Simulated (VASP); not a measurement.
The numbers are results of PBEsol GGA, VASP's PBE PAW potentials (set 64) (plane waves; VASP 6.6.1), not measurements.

Input for VASP

**KPOINTS**
```
k-points along high-symmetry lines
12
Line-mode
Reciprocal
  0.000000   0.000000   0.000000 ! GAMMA
 -0.500000  -0.500000  -0.500000 ! T

 -0.500000  -0.500000  -0.500000 ! T
 -0.500000  -0.181191  -0.818809 ! H_2

 -0.181191   0.181191  -0.500000 ! H_0
  0.000000   0.000000  -0.500000 ! L

  0.000000   0.000000  -0.500000 ! L
  0.000000   0.000000   0.000000 ! GAMMA

  0.000000   0.000000   0.000000 ! GAMMA
  0.000000   0.340596  -0.340596 ! S_0

 -0.340596   0.000000  -0.659404 ! S_2
 -0.500000   0.000000  -0.500000 ! F

 -0.500000   0.000000  -0.500000 ! F
  0.000000   0.000000   0.000000 ! GAMMA
```

POSCAR:
```
ZrCl2
13.2546050
  0.1267257007   0.0731651185   0.5000000066
 -0.1267257007   0.0731651185   0.5000000066
  0.0000000000  -0.1463302369   0.5000000066
Zr Cl
1 2
Cartesian
 -0.0000000000  -0.0000000000   0.0001157955
  0.0000000000  -0.0000000000   0.6280411145
 -0.0000000000  -0.0000000000   0.3721826033
```

**INCAR**
```
SYSTEM = ZrCl2
PREC = Accurate
ENCUT = 400
EDIFF = 1E-7
NELM = 100
ALGO = Normal
LREAL = .FALSE.
LASPH = .TRUE.
ISMEAR = 0
SIGMA = 0.05
GGA = PS
LMAXMIX = 4
LWAVE = .FALSE.
LCHARG = .FALSE.
LORBIT = 11
ICHARG = 11
```

POTCAR, in this order: Zr_sv Cl (PBE.64 set). Program: vasp_std. Read from the step before: CHGCAR.

What VASP printed:

File OUTCAR:
```
 ion  position               nearest neighbor table
   1  0.000  0.000  0.000-   2 2.58   2 2.58   2 2.58   3 2.58   3 2.58   3 2.58
   2  0.419  0.419  0.419-   1 2.58   1 2.58   1 2.58
   3  0.248  0.248  0.248-   1 2.58   1 2.58   1 2.58
  LATTYP: Found a trigonal (rhomboedric) cell.
 ALAT       =     6.9052872295
 COS(alpha) =     0.8816605652
 Subroutine PRICEL returns:
 Original cell was already a primitive cell.
 Subroutine GETGRP returns: Found  6 space group operations
The static configuration has the point symmetry C_3v.
The dynamic configuration has the point symmetry C_3v.
 Subroutine INISYM returns: Found  6 space group operations
   k-points           NKPTS =     84   k-points in BZ     NKDIM =     84   number of bands    NBANDS=     17
   number of dos      NEDOS =    301   number of ions     NIONS =      3
   total plane-waves  NPLWV = 110592
   dimension x,y,z NGX =    48 NGY =   48 NGZ =   48
   dimension x,y,z NGXF=    96 NGYF=   96 NGZF=   96
   ions per type =               1   2
   PREC   = accura    normal or accurate (medium, high low for compatibility)
   ISTART =      0    job   : 0-new  1-cont  2-samecut
   ICHARG =     11    charge: 1-file 2-atom 10-const
   ISPIN  =      1    spin polarized calculation?
   LNONCOLLINEAR =      F non collinear calculations
   LSORBIT =      F    spin-orbit coupling
...
```

**OSZICAR**
```
       N       E                     dE             d eps       ncg     rms          rms(c)
DAV:   1     0.188439887019E+03    0.18844E+03   -0.11952E+04  2856   0.118E+03
DAV:   2    -0.618691086994E+01   -0.19463E+03   -0.19190E+03  3746   0.309E+02
DAV:   3    -0.163958522547E+02   -0.10209E+02   -0.10141E+02  4683   0.677E+01
DAV:   4    -0.166276105669E+02   -0.23176E+00   -0.23148E+00  4115   0.896E+00
DAV:   5    -0.166333033239E+02   -0.56928E-02   -0.56887E-02  4422   0.116E+00
DAV:   6    -0.166334002120E+02   -0.96888E-04   -0.96858E-04  4206   0.153E-01
DAV:   7    -0.166334028752E+02   -0.26632E-05   -0.26613E-05  4337   0.189E-02
DAV:   8    -0.166334029168E+02   -0.41597E-07   -0.41571E-07  4037   0.287E-03
   1 F= -.16633403E+02 E0= -.16633403E+02  d E =-.278671E-19
```

File OUTCAR:
```
 val. band max:        6.6280032594   @ k =  -0.1647   0.1647  -0.5000

 cond. band min:       7.4463154093   @ k =   0.0000   0.1239  -0.1239



 k-point     1 :       0.0000    0.0000    0.0000
  band No.  band energies     occupation
      1     -42.7514      2.00000
      2     -21.1173      2.00000
      3     -20.5682      2.00000
      4     -20.5682      2.00000
      5     -11.3469      2.00000
      6     -10.5278      2.00000
      7      -1.0310      2.00000
      8       2.0072      2.00000
      9       2.0668      2.00000
     10       2.0668      2.00000
     11       2.2866      2.00000
     12       2.2866      2.00000
     13       5.8441      2.00000
     14       7.8852      0.00000
     15       7.8852      0.00000
     16       8.6798      0.00000
     17       8.6839      0.00000

 k-point     2 :      -0.0455   -0.0455   -0.0455
  band No.  band energies     occupation
      1     -42.7514      2.00000
      2     -21.1173      2.00000
      3     -20.5682      2.00000
      4     -20.5682      2.00000
      5     -11.3448      2.00000
      6     -10.5306      2.00000
      7      -1.0215      2.00000
      8       1.9871      2.00000
      9       2.0659      2.00000
     10       2.0659      2.00000
     11       2.2877      2.00000
     12       2.2877      2.00000
     13       5.8555      2.00000
     14       7.8843      0.00000
     15       7.8844      0.00000
     16       8.6803      0.00000
     17       8.7188      0.00000

 k-point     3 :      -0.0909   -0.0909   -0.0909
  band No.  band energies     occupation
      1     -42.7514      2.00000
      2     -21.1173      2.00000
      3     -20.5683      2.00000
      4     -20.5682      2.00000
      5     -11.3384      2.00000
      6     -10.5387      2.00000
      7      -0.9932      2.00000
      8       1.9285      2.00000
      9       2.0634      2.00000
     10       2.0634      2.00000
     11       2.2906      2.00000
     12       2.2906      2.00000
...
```

The density is held fixed in this step, so its total energy and stress have no physical meaning. Without a dispersion term in the relaxation, distances and binding between the weakly bound layers, chains or molecules are unreliable, and so is what depends on them.

The structure comes from a computed database's ZrCl2 entry (R3m); how it stands against other phases isn't given here. It was relaxed first.
